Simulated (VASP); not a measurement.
# CsPbBr3: the band gap, functional by functional

How does the band gap of CsPbBr3 depend on the functional? The starting structure is a measured crystal structure from the Crystallography Open Database. Cell and atoms stay as given. Meshes and data sets differ where the inputs say so.

Program: VASP 6.6.1. Level of theory: Kohn-Sham DFT with plane waves and PAW; LDA, PBE, r2SCAN, TB-mBJ, LDA + spin-orbit coupling, r2SCAN + spin-orbit coupling, TB-mBJ + spin-orbit coupling and HSE06. Results are calculated unless marked as measured.

### Step 1. The structure

Symmetry: Pm-3m, No. 221, cubic system. Conventional cell: a = 5.870 Å, b = 5.870 Å, c = 5.870 Å, α = 90.00°, β = 90.00°, γ = 90.00°. Nearest to Pb lie 6 Br at 2.94 Å. Nearest to Cs lie 12 Br at 4.15 Å. Br has 2 Pb at 2.94 Å and 4 Cs at 4.15 Å nearest. Farther neighbours and most contacts between anions are not listed.

### Step 2. Bands with LDA

LDA, the lowest rung, knows the local density alone.

INCAR reads:

```
SYSTEM = CsPbBr3
PREC = Accurate
ENCUT = 350
EDIFF = 1E-06
NELM = 100
ISMEAR = 0
SIGMA = 0.03
LREAL = .FALSE.
ALGO = Normal
GGA = CA
NBANDS = 37
LORBIT = 11
LWAVE = .FALSE.
LCHARG = .FALSE.
KPAR = 8
LASPH = .TRUE.
```

POSCAR reads:

```
CsPbBr3
1.0
    5.8700000000      0.0000000000      0.0000000000
    0.0000000000      5.8700000000      0.0000000000
    0.0000000000      0.0000000000      5.8700000000
Pb Cs Br
1 1 3
Direct
    0.5000000000      0.5000000000      0.5000000000
    0.0000000000      0.0000000000      0.0000000000
    0.5000000000      0.5000000000      0.0000000000
    0.5000000000      0.0000000000      0.5000000000
    0.0000000000      0.5000000000      0.5000000000
```

KPOINTS reads:

```
Automatic mesh
0
Gamma
4 4 4
0 0 0
```

KPOINTS_OPT reads:

```
Line mode
8
Line-mode
Reciprocal
  0.00000000   0.00000000   0.00000000 GAMMA
  0.00000000   0.50000000   0.00000000 X

  0.00000000   0.50000000   0.00000000 X
  0.50000000   0.50000000   0.00000000 M

  0.50000000   0.50000000   0.00000000 M
  0.00000000   0.00000000   0.00000000 GAMMA

  0.00000000   0.00000000   0.00000000 GAMMA
  0.50000000   0.50000000   0.50000000 R

  0.50000000   0.50000000   0.50000000 R
  0.00000000   0.50000000   0.00000000 X

  0.50000000   0.50000000   0.00000000 M
  0.50000000   0.50000000   0.50000000 R
```

Potentials, in the order of the species: Pb_d, Cs_sv and Br (LDA family, release 64).

The run is started by

```
$ mpirun -np 8 vasp_std
```

Log:

```text
[banner, memory and clock lines left out]
running    8 mpi-ranks, on    1 nodes
 distrk:  each k-point on    1 cores,    8 groups
 distr:  one band on    1 cores,    1 groups

 POSCAR found type information on POSCAR PbCsBr
 POSCAR found :  3 types and       5 ions
|                                                                             |
|           W    W    AA    RRRRR   N    N  II  N    N   GGGG   !!!           |
|           W    W   A  A   R    R  NN   N  II  NN   N  G    G  !!!           |
|           W    W  A    A  R    R  N N  N  II  N N  N  G       !!!           |
|           W WW W  AAAAAA  RRRRR   N  N N  II  N  N N  G  GGG   !            |
|           WW  WW  A    A  R   R   N   NN  II  N   NN  G    G                |
|           W    W  A    A  R    R  N    N  II  N    N   GGGG   !!!           |
|                                                                             |
|     For optimal performance we recommend to set                             |
|       NCORE = 2 up to number-of-cores-per-socket                            |
|     NCORE specifies how many cores store one orbital (NPAR=cpu/NCORE).      |
|     This setting can greatly improve the performance of VASP for DFT.       |
|     The default, NCORE=1 might be grossly inefficient on modern             |
|     multi-core architectures or massively parallel machines. Do your        |
|     Unfortunately you need to use the default for GW and RPA                |
|     calculations (for HF NCORE is supported but not extensively tested      |
|     yet).                                                                   |
|                                                                             |

 LDA part: xc-table for (Slater(with rela. corr.)+CA(PZ))
 , standard interpolation
 POSCAR, INCAR and KPOINTS ok, starting setup
 FFT: planning ... GRIDC
 FFT: planning ... GRID_SOFT
 FFT: planning ... GRID
 WAVECAR not read
 entering main loop
       N       E                     dE             d eps       ncg     rms          rms(c)
DAV:   1     0.325292220015E+03    0.32529E+03   -0.14841E+04   740   0.788E+02
DAV:   2     0.170474054699E+02   -0.30824E+03   -0.28823E+03   894   0.221E+02
DAV:   3    -0.172666375964E+02   -0.34314E+02   -0.34010E+02   915   0.833E+01
DAV:   4    -0.183099383433E+02   -0.10433E+01   -0.10410E+01   875   0.191E+01
DAV:   5    -0.183438767788E+02   -0.33938E-01   -0.33935E-01   912   0.299E+00    0.417E+00
DAV:   6    -0.178377035349E+02    0.50617E+00   -0.55856E-01  1075   0.680E+00    0.241E+00
DAV:   7    -0.177768299053E+02    0.60874E-01   -0.29219E-01  1039   0.265E+00    0.990E-01
DAV:   8    -0.177747698263E+02    0.20601E-02   -0.44749E-02   965   0.134E+00    0.153E-01
DAV:   9    -0.177732243639E+02    0.15455E-02   -0.59263E-03  1108   0.576E-01    0.797E-02
DAV:  10    -0.177731994552E+02    0.24909E-04   -0.59099E-04   906   0.142E-01    0.218E-02
DAV:  11    -0.177732020547E+02   -0.25995E-05   -0.58191E-05   930   0.368E-02    0.864E-03
DAV:  12    -0.177732008028E+02    0.12519E-05   -0.70939E-06   975   0.229E-02    0.443E-03
DAV:  13    -0.177732006735E+02    0.12931E-06   -0.85685E-07   629   0.429E-03
   1 F= -.17773201E+02 E0= -.17773201E+02  d E =-.899722E-23
 Start KPOINTS_OPT (optional k-point list driver)
k-point batch [1-10\48]
       N       E                     dE             ncg
DAV:   1    -0.229792737292E+03   -0.37322E+04      748
DAV:   2    -0.324043780510E+04   -0.30106E+04      886
DAV:   3    -0.358261630006E+04   -0.34218E+03      944
DAV:   4    -0.359331258797E+04   -0.10696E+02      848
DAV:   5    -0.359366093976E+04   -0.34835E+00      963
DAV:   6    -0.359367464891E+04   -0.13709E-01      939
DAV:   7    -0.359367522173E+04   -0.57282E-03     1099
DAV:   8    -0.359367522990E+04   -0.81709E-05      771
DAV:   9    -0.359367523000E+04   -0.98159E-07      539
[...]
k-point batch [41-48\48]
       N       E                     dE             ncg
DAV:   1     0.999312758468E+03   -0.73628E+04      592
DAV:   2    -0.136432121308E+04   -0.23636E+04      691
DAV:   3    -0.164025881218E+04   -0.27594E+03      736
DAV:   4    -0.164930659449E+04   -0.90478E+01      691
DAV:   5    -0.164958849799E+04   -0.28190E+00      743
DAV:   6    -0.164960059761E+04   -0.12100E-01      806
DAV:   7    -0.164960080363E+04   -0.20603E-03      804
DAV:   8    -0.164960081083E+04   -0.71966E-05      689
DAV:   9    -0.164960081090E+04   -0.65583E-07      407
```

The job ended after 13 s (8 MPI ranks of Intel Xeon 6975P-C (Granite Rapids), shared host; peak memory 1.8 GiB).

Lines that name or quote the potential files are left out of all logs, and their timing lines are given in words.

From OUTCAR (step 2):

```text
ion  position               nearest neighbor table
   1  0.500  0.500  0.500-   3 2.94   4 2.94   5 2.94   3 2.94   4 2.94   5 2.94
   2  0.000  0.000  0.000-
   3  0.500  0.500  0.000-   1 2.94   1 2.94
   4  0.500  0.000  0.500-   1 2.94   1 2.94
   5  0.000  0.500  0.500-   1 2.94   1 2.94

  LATTYP: Found a simple cubic cell.
 ALAT       =     5.8700000000

 Subroutine GETGRP returns: Found 48 space group operations
 (whereof 48 operations were pure point group operations)

The static configuration has the point symmetry O_h .

 Found     10 irreducible k-points:

   k-points           NKPTS =     10   k-points in BZ     NKDIM =     10   number of bands    NBANDS=     37

   dimension x,y,z NGX =    36 NGY =   36 NGZ =   36
   dimension x,y,z NGXF=    72 NGYF=   72 NGZF=   72

   ENCUT  =  350.0 eV  25.72 Ry    5.07 a.u.   8.95  8.95  8.95*2*pi/ulx,y,z

   NELECT =      44.0000    total number of electrons

 k-points in reciprocal lattice and weights: Automatic mesh
   0.00000000  0.00000000  0.00000000       0.016
   0.25000000  0.00000000  0.00000000       0.094
   0.50000000  0.00000000  0.00000000       0.047
   0.25000000  0.25000000  0.00000000       0.188
   0.50000000  0.25000000  0.00000000       0.188
   0.50000000  0.50000000  0.00000000       0.047
   0.25000000  0.25000000  0.25000000       0.125
   0.50000000  0.25000000  0.25000000       0.188
   0.50000000  0.50000000  0.25000000       0.094
   0.50000000  0.50000000  0.50000000       0.016

 average (electrostatic) potential at core
       1 -96.0384       2 -48.8016       3 -70.0291       4 -70.0291       5 -70.0291

 E-fermi :   1.3500

 k-point     1 :       0.0000    0.0000    0.0000
  band No.  band energies     occupation
    ...
     18      -0.9982      2.00000
     19      -0.9982      2.00000
     20      -0.8780      2.00000
     21      -0.8780      2.00000
     22      -0.8780      2.00000
     23       3.8107      0.00000
     24       4.9969      0.00000
     25       4.9969      0.00000
     26       5.8043      0.00000
     27       5.8043      0.00000
    ...

 k-point     2 :       0.2500    0.0000    0.0000
  band No.  band energies     occupation
    ...
     18      -1.0694      2.00000
     19      -1.0694      2.00000
     20      -0.9406      2.00000
     21      -0.9406      2.00000
     22      -0.8659      2.00000
     23       4.4045      0.00000
     24       5.2788      0.00000
     25       5.4308      0.00000
     26       5.4594      0.00000
     27       6.0098      0.00000
    ...

 k-point     3 :       0.5000    0.0000    0.0000
  band No.  band energies     occupation
    ...
     18      -1.1514      2.00000
     19      -1.1430      2.00000
     20      -0.9925      2.00000
     21      -0.9925      2.00000
     22      -0.2829      2.00000
     23       3.5810      0.00000
     24       5.3181      0.00000
     25       5.9071      0.00000
     26       6.0595      0.00000
     27       6.3162      0.00000
    ...

  Total       -1.4011146     -1.4011146     -1.4011146      0.0000000     -0.0000000      0.0000000
  in kB      -11.0986445    -11.0986445    -11.0986445      0.0000000     -0.0000000      0.0000000
  external PRESSURE =     -11.0986445 kB  Pullay stress =       0.0000000 kB

  energy-cutoff  :      350.00
  volume of cell :      202.26
      direct lattice vectors                 reciprocal lattice vectors
     5.870000000  0.000000000  0.000000000     0.170357751  0.000000000  0.000000000
     0.000000000  5.870000000  0.000000000     0.000000000  0.170357751  0.000000000
     0.000000000  0.000000000  5.870000000     0.000000000  0.000000000  0.170357751

 POSITION                                       TOTAL-FORCE (eV/Angst)
 -----------------------------------------------------------------------------------
      2.93500      2.93500      2.93500         0.000000      0.000000      0.000000
      0.00000      0.00000      0.00000         0.000000      0.000000      0.000000
      2.93500      2.93500      0.00000         0.000000      0.000000      0.000000
      2.93500      0.00000      2.93500         0.000000      0.000000      0.000000
      0.00000      2.93500      2.93500         0.000000      0.000000      0.000000
 -----------------------------------------------------------------------------------
    total drift:                                0.000000      0.000000      0.000000

  FREE ENERGIE OF THE ION-ELECTRON SYSTEM (eV)
  ---------------------------------------------------
  free  energy   TOTEN  =       -17.7732006735 eV

  energy  without entropy=      -17.7732006735  energy(sigma->0) =      -17.77320067

 total charge
# of ion       s       p       d       tot
------------------------------------------
    1        1.500   0.491   9.848  11.839
    2        1.835   4.686   0.013   6.533
    3        1.612   3.232   0.008   4.853
    4        1.612   3.232   0.008   4.853
    5        1.612   3.232   0.008   4.853
--------------------------------------------------
tot          8.172  14.874   9.884  32.931

[... 3 further parts left out ...]
```

Spin-orbit coupling is off here; with elements this heavy it can split and shift levels by tenths of an eV, and by up to about 1 eV where a band edge is a 6p state.

LDA gives a direct gap of 1.350 eV.

### Step 3. Bands with PBE

PBE, the usual starting point, adds the gradient of the density.

Edit INCAR of step 2 so:

```diff
@@ -9,3 +9,3 @@
 ALGO = Normal
-GGA = CA
+GGA = PE
 NBANDS = 37
```

POSCAR is that of step 2.

KPOINTS is that of step 2.

KPOINTS_OPT is that of step 2.

PAW data sets: Pb_d, Cs_sv and Br (PBE family, release 64).

The run is started by

```
$ mpirun -np 8 vasp_std
```

Log:

```text
[banner, memory and clock lines left out]
running    8 mpi-ranks, on    1 nodes
[...]
[... a notice as in an earlier step ...]

 LDA part: xc-table for (Slater+PW92), standard interpolation
 POSCAR, INCAR and KPOINTS ok, starting setup
[...]
entering main loop
       N       E                     dE             d eps       ncg     rms          rms(c)
DAV:   1     0.330795936257E+03    0.33080E+03   -0.14830E+04   740   0.786E+02
DAV:   2     0.197331385961E+02   -0.31106E+03   -0.29112E+03   902   0.222E+02
DAV:   3    -0.152899096032E+02   -0.35023E+02   -0.34729E+02   912   0.842E+01
DAV:   4    -0.163394437731E+02   -0.10495E+01   -0.10475E+01   867   0.192E+01
[...]
DAV:  11    -0.158015059600E+02   -0.66895E-04   -0.16545E-04   877   0.854E-02    0.124E-02
DAV:  12    -0.158015068946E+02   -0.93457E-06   -0.16838E-05  1100   0.290E-02    0.114E-02
DAV:  13    -0.158015059940E+02    0.90058E-06   -0.27728E-06   759   0.985E-03
   1 F= -.15801506E+02 E0= -.15801506E+02  d E =-.416539E-16
 Start KPOINTS_OPT (optional k-point list driver)
k-point batch [1-10\48]
       N       E                     dE             ncg
DAV:   1    -0.130468245983E+03   -0.36329E+04      748
DAV:   2    -0.317531032263E+04   -0.30448E+04      878
DAV:   3    -0.352061975217E+04   -0.34531E+03      936
DAV:   4    -0.353125709648E+04   -0.10637E+02      859
DAV:   5    -0.353159567411E+04   -0.33858E+00      968
DAV:   6    -0.353160914853E+04   -0.13474E-01      971
DAV:   7    -0.353160968734E+04   -0.53882E-03     1064
DAV:   8    -0.353160969713E+04   -0.97822E-05      811
DAV:   9    -0.353160969723E+04   -0.10757E-06      552
[...]
k-point batch [41-48\48]
       N       E                     dE             ncg
DAV:   1     0.107952149302E+04   -0.72826E+04      592
DAV:   2    -0.131062187945E+04   -0.23901E+04      691
DAV:   3    -0.159164227202E+04   -0.28102E+03      744
DAV:   4    -0.160070301838E+04   -0.90607E+01      707
DAV:   5    -0.160097578500E+04   -0.27277E+00      733
DAV:   6    -0.160098818600E+04   -0.12401E-01      814
DAV:   7    -0.160098848074E+04   -0.29474E-03      805
DAV:   8    -0.160098848499E+04   -0.42583E-05      665
DAV:   9    -0.160098848508E+04   -0.86470E-07      432
```

It took 14 s on 8 MPI ranks; peak memory 2.1 GiB.

OUTCAR, selected parts (step 3):

```text
  Total        1.8178305      1.8178305      1.8178305     -0.0000000      0.0000000     -0.0000000
  in kB       14.3995748     14.3995748     14.3995748     -0.0000000      0.0000000     -0.0000000
  external PRESSURE =      14.3995748 kB  Pullay stress =       0.0000000 kB

  FREE ENERGIE OF THE ION-ELECTRON SYSTEM (eV)
  ---------------------------------------------------
  free  energy   TOTEN  =       -15.8015059940 eV

  energy  without entropy=      -15.8015059940  energy(sigma->0) =      -15.80150599

[... 3 parts as in an earlier step ...]

[... 1 further part left out ...]
[key lines of the parts left out:]
E-fermi :   1.4882
```

PBE gives a direct gap of 1.527 eV. The least gap is +0.178 eV from that of LDA.

### Step 4. Bands with r2SCAN

r2SCAN adds the kinetic-energy density, costs more than a GGA and is run with LASPH.

Edit INCAR of step 3 so:

```diff
@@ -9,3 +9,4 @@
 ALGO = Normal
-GGA = PE
+METAGGA = R2SCAN
+LASPH = .TRUE.
 NBANDS = 37
@@ -15,2 +16 @@
 KPAR = 8
-LASPH = .TRUE.
```

POSCAR is that of step 3.

KPOINTS is that of step 3.

KPOINTS_OPT is that of step 3.

The run is started by

```
$ mpirun -np 8 vasp_std
```

Log:

```text
[banner, memory and clock lines left out]
running    8 mpi-ranks, on    1 nodes
[...]
[... a notice as in an earlier step ...]

|                                                                             |
|               ----> ADVICE to this user running VASP <----                  |
|                                                                             |
|     You enforced a specific xc type in the INCAR file but a different       |
|     [... a line on the potential file left out ...]
|     I HOPE YOU KNOW WHAT YOU ARE DOING!                                     |
|                                                                             |

 LDA part: xc-table for (None), standard interpolation
 POSCAR, INCAR and KPOINTS ok, starting setup
[...]
entering main loop
       N       E                     dE             d eps       ncg     rms          rms(c)
DAV:   1     0.216081921754E+03    0.21608E+03   -0.15110E+04   740   0.803E+02
DAV:   2    -0.998015163661E+02   -0.31588E+03   -0.29403E+03   886   0.227E+02
[...]
1 F= -.12842568E+03 E0= -.12842568E+03  d E =-.559920E-28
 Start KPOINTS_OPT (optional k-point list driver)
k-point batch [1-10\48]
       N       E                     dE             ncg
DAV:   1    -0.249257472355E+03   -0.37516E+04      748
DAV:   2    -0.342246852064E+04   -0.31732E+04      891
DAV:   3    -0.377657142297E+04   -0.35410E+03      928
DAV:   4    -0.378742601662E+04   -0.10855E+02      848
DAV:   5    -0.378777485722E+04   -0.34884E+00      987
DAV:   6    -0.378778859544E+04   -0.13738E-01      984
DAV:   7    -0.378778898541E+04   -0.38998E-03     1043
DAV:   8    -0.378778899088E+04   -0.54708E-05      824
DAV:   9    -0.378778899099E+04   -0.11056E-06      547
[...]
k-point batch [41-48\48]
       N       E                     dE             ncg
DAV:   1     0.986150239855E+03   -0.73760E+04      592
DAV:   2    -0.150683709289E+04   -0.24930E+04      696
DAV:   3    -0.179664455785E+04   -0.28981E+03      744
DAV:   4    -0.180564946539E+04   -0.90049E+01      694
DAV:   5    -0.180591687120E+04   -0.26741E+00      741
DAV:   6    -0.180592883796E+04   -0.11967E-01      801
DAV:   7    -0.180592907304E+04   -0.23508E-03      786
DAV:   8    -0.180592908113E+04   -0.80921E-05      721
DAV:   9    -0.180592908121E+04   -0.83001E-07      411
```

The job ended after 35 s (8 MPI ranks; peak memory 2.1 GiB; 4.6 min of CPU time).

OUTCAR, selected parts (step 4):

```text
  Total        0.9586261      0.9586261      0.9586261     -0.0000000      0.0000000     -0.0000000
  in kB        7.5935615      7.5935615      7.5935615     -0.0000000      0.0000000     -0.0000000
  external PRESSURE =       7.5935615 kB  Pullay stress =       0.0000000 kB

  FREE ENERGIE OF THE ION-ELECTRON SYSTEM (eV)
  ---------------------------------------------------
  free  energy   TOTEN  =      -128.4256814050 eV

  energy  without entropy=     -128.4256814050  energy(sigma->0) =     -128.42568140

[... 3 parts as in an earlier step ...]

[... 1 further part left out ...]
[key lines of the parts left out:]
E-fermi :   1.3151
```

r2SCAN gives a direct gap of 1.901 eV. The least gap is +0.551 eV from that of LDA.

(Part 1 of 3 ends here.)

[Lines on the potential files, build, host, timing and source positions are cut from VASP's logs without a mark.]

[Logs are printed without paths, hosts, clocks, repeated set-up lines and the standing remarks that a program may print on its own settings, such as how far it seeks lower states.]

[Hosts, paths, dates, database ids (printed as entryN), source tags and the programs' standing remarks are cut or masked in the printed files.]
